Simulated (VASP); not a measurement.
# CdSnSeS: structure and properties in VASP, part 2 of 5

What structure does CdSnSeS take at this level, and what are its properties? The cell is invented: it takes the structure of a Materials Project entry for SnTePbSe (space group 160 there), with some of its atoms replaced by other elements, volume scaled by an estimate. It may not be a known or stable phase. Left out of this account: 2 further runs (dielectric: a response that the mesh can't converge at so small a gap; bands with BLYP: it ended just at its time limit, and its output was not read).

VASP 6.6.1, plane waves and PAW; the level of theory is named at each step.

So far, gap on the k-mesh (eV): step 2 (rough relaxation of the start cell) 0.705. The relaxed cell has a = 4.220, c = 20.417 Å (conventional setting).

## Step 3: Full relaxation (BLYP)

Level of this step: BLYP; plane waves and PAW (Sn_d, Cd, Se, S); invented cell (VASP).

Properties are meant for the cell that this level of theory prefers, so cell and atoms are relaxed first (ISIF = 3) until forces and stress are small; EDIFFG sets the threshold.

File INCAR:

```
SYSTEM = CdSnSeS
PREC = Accurate
ENCUT = 400
EDIFF = 1E-06
NELM = 100
ISMEAR = 0
SIGMA = 0.05
LREAL = .FALSE.
ALGO = Normal
GGA = B5
ALDAX = 1
AGGAX = 1
AGGAC = 1
ALDAC = 0
NBANDS = 25
LORBIT = 11
LWAVE = .FALSE.
LCHARG = .FALSE.
KPAR = 2
IBRION = 2
NSW = 60
ISIF = 3
EDIFFG = -0.01
```

File POSCAR:

```
CdSnSeS
1.0
    2.1098165642      1.2181032593      6.8057184161
   -2.1098165642      1.2181032593      6.8057184161
    0.0000000000     -2.4362065186      6.8057184161
Sn Cd Se S
1 1 1 1
Direct
    0.5055058855      0.5055058855      0.5055058855
    0.9999481820      0.9999481820      0.9999481820
    0.7416676960      0.7416676960      0.7416676960
    0.2528782364      0.2528782364      0.2528782364
```

File KPOINTS:

```
Automatic mesh
0
Gamma
7 7 7
0 0 0
```

The projector-augmented-wave data sets are Sn_d, Cd, Se and S (PBE family, release 64).

On the command line:

```
$ mpirun -np 2 vasp_std
```

Log:

```text
[banner, memory and clock lines left out]
running    2 mpi-ranks, on    1 nodes
 distrk:  each k-point on    1 cores,    2 groups
 distr:  one band on    1 cores,    1 groups

 POSCAR found type information on POSCAR SnCdSeS
 POSCAR found :  4 types and       4 ions
 [... a notice as in an earlier step ...]

 LDA part: xc-table for (Slater(with rela. corr.)+VWN5), standard interpolation
 POSCAR, INCAR and KPOINTS ok, starting setup
 FFT: planning ... GRIDC
 FFT: planning ... GRID_SOFT
 FFT: planning ... GRID
 WAVECAR not read
 entering main loop
       N       E                     dE             d eps       ncg     rms          rms(c)
DAV:   1     0.296727812015E+03    0.29673E+03   -0.16179E+04  2243   0.145E+03
DAV:   2     0.196151764870E+02   -0.27711E+03   -0.26923E+03  2307   0.393E+02
DAV:   3    -0.118931019915E+02   -0.31508E+02   -0.30705E+02  2763   0.126E+02
DAV:   4    -0.128837153572E+02   -0.99061E+00   -0.98870E+00  2441   0.236E+01
DAV:   5    -0.129062100289E+02   -0.22495E-01   -0.22490E-01  2900   0.381E+00    0.620E+00
DAV:   6    -0.117639224444E+02    0.11423E+01   -0.29737E+00  2769   0.129E+01    0.514E+00
DAV:   7    -0.117667559738E+02   -0.28335E-02   -0.51240E-01  2462   0.358E+00    0.283E+00
DAV:   8    -0.117705439357E+02   -0.37880E-02   -0.40155E-02  2666   0.165E+00    0.416E-01
DAV:   9    -0.117700061461E+02    0.53779E-03   -0.86441E-03  2749   0.653E-01    0.119E-01
DAV:  10    -0.117702492880E+02   -0.24314E-03   -0.10642E-03  2385   0.200E-01    0.662E-02
DAV:  11    -0.117703619974E+02   -0.11271E-03   -0.14235E-04  2494   0.737E-02    0.300E-02
DAV:  12    -0.117703751832E+02   -0.13186E-04   -0.16932E-05  2560   0.299E-02    0.115E-02
DAV:  13    -0.117703770238E+02   -0.18407E-05   -0.44660E-06  2548   0.125E-02    0.267E-03
DAV:  14    -0.117703770329E+02   -0.90195E-08   -0.23827E-07  1291   0.304E-03
   1 F= -.11770377E+02 E0= -.11770377E+02  d E =-.117704E+02
 curvature:   0.00 expect dE= 0.000E+00 dE for cont linesearch  0.000E+00
 trial: gam= 0.00000 g(F)=  0.310E-03 g(S)=  0.358E-03 ort = 0.000E+00 (trialstep = 0.100E+01)
 search vector abs. value=  0.668E-03
 bond charge predicted
       N       E                     dE             d eps       ncg     rms          rms(c)
DAV:   1    -0.117734150766E+02   -0.30381E-02   -0.11184E-01  2833   0.300E+00    0.354E-01
DAV:   2    -0.117712696043E+02    0.21455E-02   -0.67425E-03  2670   0.875E-01    0.133E-01
DAV:   3    -0.117708946915E+02    0.37491E-03   -0.90308E-04  2756   0.290E-01    0.809E-02
DAV:   4    -0.117708391860E+02    0.55506E-04   -0.10090E-04  2996   0.999E-02    0.176E-02
DAV:   5    -0.117708374187E+02    0.17672E-05   -0.12822E-05  3177   0.300E-02    0.666E-03
DAV:   6    -0.117708380465E+02   -0.62778E-06   -0.12917E-06  1398   0.108E-02
   2 F= -.11770838E+02 E0= -.11770838E+02  d E =-.461014E-03
[...]
3 F= -.11770932E+02 E0= -.11770932E+02  d E =-.554565E-03
[...]
4 F= -.11771233E+02 E0= -.11771233E+02  d E =-.301362E-03
 trial-energy change:   -0.000301  1 .order   -0.000284   -0.000439   -0.000129
 step:   1.3509(harm=  1.4831)  dis= 0.00473  next Energy=   -11.771252 (dE=-0.321E-03)
 bond charge predicted
       N       E                     dE             d eps       ncg     rms          rms(c)
DAV:   1    -0.117713415836E+02   -0.10851E-03   -0.85686E-03  2624   0.666E-01    0.639E-02
DAV:   2    -0.117712817375E+02    0.59846E-04   -0.31702E-04  2744   0.171E-01    0.308E-02
DAV:   3    -0.117712651788E+02    0.16559E-04   -0.35564E-05  2902   0.590E-02    0.172E-02
DAV:   4    -0.117712607006E+02    0.44782E-05   -0.51039E-06  2901   0.213E-02    0.524E-03
DAV:   5    -0.117712599396E+02    0.76104E-06   -0.78604E-07  1247   0.798E-03
   5 F= -.11771260E+02 E0= -.11771260E+02  d E =-.328342E-03
 curvature:  -1.18 expect dE=-0.224E-04 dE for cont linesearch -0.211E-05
 trial: gam=-0.09981 g(F)=  0.627E-05 g(S)=  0.127E-04 ort = 0.362E-04 (trialstep = 0.111E+01)
 search vector abs. value=  0.191E-04
 reached required accuracy - stopping structural energy minimisation
```

It took 2.8 min on 2 MPI ranks of Intel Xeon 6975P-C (Granite Rapids), shared host; peak memory 0.76 GiB; 5.6 min of CPU time.

From OUTCAR (step 3):

```text
  LATTYP: Found a trigonal (rhomboedric) cell.
 ALAT       =     7.2286170630
 COS(alpha) =     0.8296237703

The static configuration has the point symmetry C_3v.

 Found     44 irreducible k-points:

   k-points           NKPTS =     44   k-points in BZ     NKDIM =     44   number of bands    NBANDS=     25

   dimension x,y,z NGX =    48 NGY =   48 NGZ =   48
   dimension x,y,z NGXF=    96 NGYF=   96 NGZF=   96

   ENCUT  =  400.0 eV  29.40 Ry    5.42 a.u.  11.79 11.79 11.79*2*pi/ulx,y,z

   NELECT =      38.0000    total number of electrons

 E-fermi :   4.3859

 k-point     1 :       0.0000    0.0000    0.0000
  band No.  band energies     occupation
    ...
     15       2.4035      2.00000
     16       2.4035      2.00000
     17       2.5510      2.00000
     18       3.1742      2.00000
     19       3.1742      2.00000
     20       5.5838      0.00000
     21       6.7333      0.00000
     22       6.7333      0.00000
     23       7.0300      0.00000
     24      10.5284      0.00000
    ...

 k-point     2 :       0.1429   -0.0000    0.0000
  band No.  band energies     occupation
    ...
     15       1.9439      2.00000
     16       2.2683      2.00000
     17       2.5687      2.00000
     18       2.9606      2.00000
     19       3.5253      2.00000
     20       5.4419      0.00000
     21       6.4188      0.00000
     22       7.0447      0.00000
     23       8.2139      0.00000
     24       9.7801      0.00000
    ...

  Total        0.0229222      0.0229222     -0.0012955      0.0000000      0.0000000      0.0000000
  in kB        0.3509090      0.3509090     -0.0198329      0.0000000      0.0000000      0.0000000
  external PRESSURE =       0.2273284 kB  Pullay stress =       0.0000000 kB

  energy-cutoff  :      400.00
  volume of cell :      104.66
      direct lattice vectors                 reciprocal lattice vectors
     2.104171225  1.214843921  6.823698814     0.237623248  0.137191835  0.048849362
    -2.104171225  1.214843921  6.823698814    -0.237623248  0.137191835  0.048849362
     0.000000000 -2.429687841  6.823698814     0.000000000 -0.274383670  0.048849362

 POSITION                                       TOTAL-FORCE (eV/Angst)
 -----------------------------------------------------------------------------------
      0.00000      0.00000     10.34174        -0.000000      0.000000     -0.003732
      0.00000      0.00000      0.00264        -0.000000     -0.000000     -0.004296
      0.00000      0.00000     15.19195         0.000000      0.000000      0.009730
      0.00000      0.00000      5.17031        -0.000000     -0.000000     -0.001702
 -----------------------------------------------------------------------------------
    total drift:                                0.000000     -0.000000      0.000388

  FREE ENERGIE OF THE ION-ELECTRON SYSTEM (eV)
  ---------------------------------------------------
  free  energy   TOTEN  =       -11.7712599396 eV

  energy  without entropy=      -11.7712599396  energy(sigma->0) =      -11.77125994

 total charge
# of ion       s       p       d       tot
------------------------------------------
    1        1.421   0.595   9.984  12.000
    2        0.409   0.203   9.573  10.184
    3        1.476   2.335   0.016   3.827
    4        1.364   2.320   0.000   3.684
--------------------------------------------------
tot          4.669   5.453  19.573  29.695

[... 2 parts as in an earlier step ...]

[... 7 further parts left out ...]
```

CONTCAR:

```
CdSnSeS
   1.00000000000000
     2.1041712254125646    1.2148439206433344    6.8236988141013351
    -2.1041712254125646    1.2148439206433344    6.8236988141013351
     0.0000000000000000   -2.4296878412866687    6.8236988141013351
  Sn              Cd              Se              S
     1     1     1     1
Direct
     0.5051875393194251    0.5051875393194251    0.5051875393194251
     0.0001288602261551    0.0001288602261551    0.0001288602261551
     0.7421171599938778    0.7421171599938778    0.7421171599938778
     0.2525664403605401    0.2525664403605401    0.2525664403605401
```

Relaxation path:

```
step  energy less that of the first step (eV)  largest force (eV/Å)  pressure (GPa)  volume (Å³)
   1                                   0.0000                0.0524           -0.11       104.94
   2                                  -0.0005                0.0426            0.02       104.66
   3                                  -0.0006                0.0352            0.15       104.45
   4                                  -0.0009                0.0156            0.05       104.61
   5                                  -0.0009                0.0097            0.02       104.66
```

```
conventional cell, symmetrised  before   after  change
                         a (Å)   4.220   4.208  -0.3 %
                         b (Å)   4.220   4.208  -0.3 %
                         c (Å)  20.417  20.471  +0.3 %
              volume (Å³/atom)   26.24   26.16  -0.3 %
```

The relaxed structure:

```xyz
4
Lattice="2.1042 1.2148 6.8237 -2.1042 1.2148 6.8237 0.0000 -2.4297 6.8237" Properties=species:S:1:pos:R:3 pbc="T T T"
Sn    0.0000    0.0000   10.3417
Cd    0.0000    0.0000   20.4737
Se    0.0000    0.0000   15.1920
S     0.0000    0.0000    5.1703
```

Numbers from this step:

```
irreducible k-points            : 44
free energy (TOTEN)             : -11.77 eV
Fermi energy                    : 4.386 eV
pressure                        : 0.02273 GPa
valence top at k                : -0.4286, 0.4286, 0.4286
conduction bottom at k          : 0.4286, 0, 0
least direct gap at k           : 0.4286, 0.4286, 0.4286
SCF cycles over all ionic steps : 36
gap on the k-mesh               : 0.5709 eV
least direct gap on the k-mesh  : 0.8936 eV
```

It ends with a largest force of 0.010 eV/Å and a pressure of 0.02 GPa.

(Part 2 of 5 ends here.)

[Lines on the potential files, build, host, timing and source positions are cut from VASP's logs without a mark.]

[Logs are printed without paths, hosts, clocks, repeated set-up lines and the standing remarks that a program may print on its own settings, such as how far it seeks lower states.]

[Hosts, paths, dates, database ids (printed as entryN), source tags and the programs' standing remarks are cut or masked in the printed files.]

[A measured line is paired with the nearest computed mode of its activity, which favours agreement.]

[In band tables of VASP the shares of atoms and orbitals are scaled to a sum of 1 inside the atoms' spheres.]
